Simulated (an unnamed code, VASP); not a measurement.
**Na2B: VASP beside the unnamed code**

```
Na B
1.0
     1.49406    0.86259    5.78476
    -1.49406    0.86259    5.78476
     0.00000   -1.72519    5.78476
Na B
2 1
Direct
  0.74840 0.74840 0.74840
  0.58490 0.58490 0.58490
  0.00000 0.00000 0.00000
```

Alike in both runs: task relaxation of cell and atoms; functional PBE; k mesh 6 × 6 × 6; occupations gaussian, width 0.1 eV; no spin polarisation.

```csv
,VASP,unnamed code
version,VASP 6.6.1,unnamed code
potentials or method,"VASP PAW PBE potentials, release 64 (Na_pv, B)","scalar-relativistic, plane waves, PAW"
plane-wave cutoff (eV),600,420
valence electrons in the cell,17,21
```

VASP gave:

```
gap on the k mesh at the Fermi level, each at its own relaxed structure (eV) : none
relaxed volume (Å³/atom)                                                     : 24.14
relaxed cell length with the largest relative difference (Å)                 : 6.974
energy change over the relaxation (meV/atom)                                 : -599
```

**Question.** Which values does the unnamed code return?

**Answer.** gap on the k mesh at the Fermi level, each at its own relaxed structure (eV): none; relaxed volume (Å³/atom): 24.39; relaxed cell length with the largest relative difference (Å): 7.054; energy change over the relaxation (meV/atom): -595.

A gap of «none» marks a metal or a gap that the smearing closes. The two sets of potentials don't hold the same shells in valence.

Caveats: the k mesh is coarse (spacing up to 0.41 Å⁻¹), so the values aren't converged; the volume moved by over 15 % (VASP).

Time and hardware:

|  | VASP | unnamed code |
| --- | --- | --- |
| wall time | not given | 27 s |
| run on | 1 core | 1 thread |
| processor | AMD EPYC 9R45 (Zen 5) | Intel Xeon Platinum 8488C (Sapphire Rapids) |
| launch command | `mpirun -np 1 vasp_std > vasp.out` | `dft run input.yaml --threads 1 --pin off --max-ram 2560MiB --backend cpu --events-out ev --progress --plain --runs-dir out` |

Each time is that of a single run on a host shared with other jobs, which can slow it. The unnamed code's time covers its whole relaxation, of 11 steps. The unnamed code was a development build.
